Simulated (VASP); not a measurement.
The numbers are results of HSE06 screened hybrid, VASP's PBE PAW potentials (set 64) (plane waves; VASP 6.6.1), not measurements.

VASP ran on this input.

File POSCAR:
```
TlCl
1
    3.8374700000     0.0000000000     0.0000000000
    0.0000000000     3.8374700000     0.0000000000
    0.0000000000     0.0000000000     3.8374700000
Tl Cl
1 1
Direct
 -0.0042990000  -0.0040700000   0.0030140000
  0.5042990000   0.5040700000   0.4969860000
```

**KPOINTS**
```
Automatic mesh
0
gamma
  4 4 4
0.5 0.5 0.5
```

INCAR:
```
# general
SYSTEM   = TlCl
PREC     = Accurate
ENCUT    = 300
LREAL    = .FALSE.
LASPH    = .TRUE.
ISYM     = 3

# electronic loop
EDIFF    = 1E-6
NELM     = 100
ALGO     = Normal
LMAXMIX  = 4

# smearing
ISMEAR   = 0
SIGMA    = 0.01

# functional
GGA      = PE
LHFCALC  = .TRUE.
AEXX     = 0.25
HFSCREEN = 0.2
PRECFOCK = Fast

# ions
ISIF     = 2

# output
LWAVE    = .FALSE.
LCHARG   = .FALSE.
```

POTCAR, in this order: Tl_d Cl (PBE.64 set). Program: vasp_std.

The run wrote:

File OSZICAR:
```
       N       E                     dE             d eps       ncg     rms          rms(c)
DAV:   1    -0.258369630366E+04   -0.25837E+04   -0.81056E+03  1008   0.807E+02
DAV:   2    -0.265646153664E+04   -0.72765E+02   -0.70692E+02  1124   0.199E+02
DAV:   3    -0.265921210203E+04   -0.27506E+01   -0.27459E+01   950   0.358E+01
DAV:   4    -0.265923056760E+04   -0.18466E-01   -0.18465E-01  1106   0.360E+00
DAV:   5    -0.757779383300E+01    0.26517E+04   -0.91176E+00   896   0.271E+01    0.435E+00
DAV:   6    -0.719547482650E+01    0.38232E+00   -0.11059E+00   908   0.807E+00    0.213E+00
DAV:   7    -0.718803204099E+01    0.74428E-02   -0.35238E-01   926   0.303E+00    0.182E+00
DAV:   8    -0.718905642470E+01   -0.10244E-02   -0.31823E-02   980   0.899E-01    0.121E+00
DAV:   9    -0.718492097576E+01    0.41354E-02   -0.27658E-03  1034   0.369E-01    0.634E-01
DAV:  10    -0.718375056572E+01    0.11704E-02   -0.15714E-03   968   0.266E-01    0.303E-01
DAV:  11    -0.718344324279E+01    0.30732E-03   -0.36991E-04  1040   0.150E-01    0.154E-01
DAV:  12    -0.718334597973E+01    0.97263E-04   -0.13565E-04   968   0.921E-02    0.856E-02
DAV:  13    -0.718332524423E+01    0.20736E-04   -0.59553E-05  1040   0.594E-02    0.509E-02
DAV:  14    -0.718332421217E+01    0.10321E-05   -0.18942E-05   974   0.356E-02    0.315E-02
DAV:  15    -0.718332607987E+01   -0.18677E-05   -0.63855E-06  1052   0.210E-02    0.201E-02
DAV:  16    -0.718332767177E+01   -0.15919E-05   -0.24152E-06   942   0.132E-02    0.132E-02
DAV:  17    -0.718332865891E+01   -0.98714E-06   -0.10153E-06   688   0.858E-03
   1 F= -.71833287E+01 E0= -.71833287E+01  d E =-.423325E-21
```

OUTCAR:
```
------------------------ aborting loop because EDIFF is reached ----------------------------------------
  FORCE on cell =-STRESS in cart. coord.  units (eV):
  Direction    XX          YY          ZZ          XY          YZ          ZX
  --------------------------------------------------------------------------------------
  Total        0.1044051      0.1043617      0.1042071      0.0021716     -0.0014936     -0.0015821
  in kB        2.9600381      2.9588069      2.9544257      0.0615688     -0.0423455     -0.0448538
  external PRESSURE =       2.9577569 kB  Pullay stress =       0.0000000 kB
  volume of cell :       56.51
      direct lattice vectors                 reciprocal lattice vectors
     3.837470000  0.000000000  0.000000000     0.260588356  0.000000000  0.000000000
     0.000000000  3.837470000  0.000000000     0.000000000  0.260588356  0.000000000
     0.000000000  0.000000000  3.837470000     0.000000000  0.000000000  0.260588356
  FREE ENERGIE OF THE ION-ELECTRON SYSTEM (eV)
  ---------------------------------------------------
  free  energy   TOTEN  =        -7.1833286589 eV

  energy  without entropy=       -7.1833286589  energy(sigma->0) =       -7.18332866

  exchange ACFDT corr.  =         0.00000000  see jH, gK, PRB 81, 115126
```
(Selected blocks of OUTCAR.)

At this cut-off the stress carries a Pulay error, which pulls relaxed volumes low.

The structure comes from a computed database's TlCl entry; how it stands against other phases isn't given here. The cell was not relaxed at this level, atoms are displaced from their ideal sites.
